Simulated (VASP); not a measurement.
Calculation: PBE GGA, VASP's PBE PAW potentials (set 64) (plane waves; VASP).

VASP ran on this input.

### INCAR
```
LMAXMIX=4
SYSTEM=As
ALGO=Normal   # blocked Davidson
EDIFF=1E-7
LASPH=.TRUE.   # aspherical one-centre terms
NELM=100
SIGMA=0.05   # width (eV)
ICHARG=11   # fixed density
LWAVE=.FALSE.
ISMEAR=0
ENCUT=400   # plane-wave cut-off (eV)
GGA=PE
PREC=Accurate
LCHARG=.FALSE.
LORBIT=11   # lm-projected
LREAL=.FALSE.
```

**POSCAR**
```
As
1
    3.7300460472    -1.9098315989    -0.0026906575
    3.7300460472     1.9098315989    -0.0026906575
    2.7544674925     0.0000000000     3.1581029858
As
2
Direct
  0.2270880826   0.2270880826   0.2270880826
  0.7729119174   0.7729119174   0.7729119174
```

**KPOINTS**
```
k-points along high-symmetry lines
12
Line-mode
Reciprocal
  0.000000   0.000000   0.000000 ! GAMMA
  0.500000   0.500000   0.500000 ! T

  0.500000   0.500000   0.500000 ! T
  0.769824   0.230176   0.500000 ! H_2

  0.500000  -0.230176   0.230176 ! H_0
  0.500000   0.000000   0.000000 ! L

  0.500000   0.000000   0.000000 ! L
  0.000000   0.000000   0.000000 ! GAMMA

  0.000000   0.000000   0.000000 ! GAMMA
  0.365088  -0.365088  -0.000000 ! S_0

  0.634912  -0.000000   0.365088 ! S_2
  0.500000  -0.000000   0.500000 ! F

  0.500000  -0.000000   0.500000 ! F
  0.000000   0.000000   0.000000 ! GAMMA
```

POTCAR, in this order: As (PBE.64 set). Program: vasp_std. Read from the step before: CHGCAR.

The resulting files:

**OSZICAR**
```
       N       E                     dE             d eps       ncg     rms          rms(c)
DAV:   1     0.283676143013E+02    0.28368E+02   -0.37278E+03  1512   0.738E+02
DAV:   2    -0.633387627736E+01   -0.34701E+02   -0.33355E+02  2446   0.111E+02
DAV:   3    -0.724496379654E+01   -0.91109E+00   -0.90293E+00  1759   0.224E+01
DAV:   4    -0.724889408584E+01   -0.39303E-02   -0.39292E-02  2006   0.159E+00
DAV:   5    -0.724890570882E+01   -0.11623E-04   -0.11623E-04  1748   0.676E-02
DAV:   6    -0.724890578907E+01   -0.80245E-07   -0.80203E-07  1972   0.480E-03
   1 F= -.72489058E+01 E0= -.72485989E+01  d E =-.613680E-03
```

**OUTCAR**
```
 val. band max:        4.8046159485   @ k =   0.5981   0.4019   0.5000

 cond. band min:       4.8464225695   @ k =   0.4545   0.0000   0.0000



 k-point     1 :       0.0000    0.0000    0.0000
  band No.  band energies     occupation
      1      -9.6592      2.00000
      2      -1.0595      2.00000
      3       2.5914      2.00000
      4       3.0731      2.00000
      5       3.0731      2.00000
      6       6.6752      0.00000
      7       7.8261      0.00000
      8       7.8261      0.00000
      9      11.8427      0.00000

 k-point     2 :       0.0455    0.0455    0.0455
  band No.  band energies     occupation
      1      -9.6419      2.00000
      2      -1.1730      2.00000
      3       2.6779      2.00000
      4       3.0761      2.00000
      5       3.0761      2.00000
      6       6.6807      0.00000
      7       7.7718      0.00000
      8       7.7718      0.00000
      9      11.8533      0.00000

 k-point     3 :       0.0909    0.0909    0.0909
  band No.  band energies     occupation
      1      -9.5903      2.00000
      2      -1.4779      2.00000
      3       2.9002      2.00000
      4       3.0851      2.00000
      5       3.0851      2.00000
      6       6.6968      0.00000
      7       7.6189      0.00000
      8       7.6189      0.00000
      9      11.8808      0.00000

 k-point     4 :       0.1364    0.1364    0.1364
  band No.  band energies     occupation
      1      -9.5057      2.00000
      2      -1.9033      2.00000
      3       3.1007      2.00000
      4       3.1007      2.00000
      5       3.1846      2.00000
      6       6.7214      0.00000
      7       7.3922      0.00000
      8       7.3922      0.00000
      9      11.5950      0.00000

 k-point     5 :       0.1818    0.1818    0.1818
  band No.  band energies     occupation
      1      -9.3904      2.00000
      2      -2.3887      2.00000
      3       3.1232      2.00000
      4       3.1232      2.00000
...
```

The density is held fixed in this step, so its total energy and stress have no physical meaning.

The crystal is As in the a7 structure. It was relaxed first. It is a semimetal with no gap: the "val. band max" and "cond. band min" lines give only the highest filled and lowest empty levels among the sampled k-points, not the edges of a gap.
